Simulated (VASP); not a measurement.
Energy against volume of VN (rock salt). Computed with optB88-vdW, VASP's PBE PAW potentials (set 64) (plane waves; VASP). Settings: 520 eV cut-off, 15×15×15 Γ-centred mesh, first-order Methfessel-Paxton smearing of 0.10 eV, potentials V_sv N.

| V (Å³/atom) | E (eV/atom) |
|---|---|
| 8.467 | -7.45750 |
| 8.729 | -7.46587 |
| 8.991 | -7.45857 |
| 9.252 | -7.43793 |

Question: Fit these four points and predict the energy of the run at 8.205 Å³/atom.

Answer: A cubic in V^(−2/3), the third-order Birch-Murnaghan form, passes through the four points with V0 = 8.73 Å³/atom and B0 = 318 GPa, and gives -7.4308 eV/atom there. The run gave -7.4307 eV/atom, +0.1 meV/atom from the fit; all five points give B0 = 318 GPa.

The compound is VN in the rock salt structure, which distorts at low temperature. It was relaxed first. The run is not spin-polarised, so no magnetic state was tried.
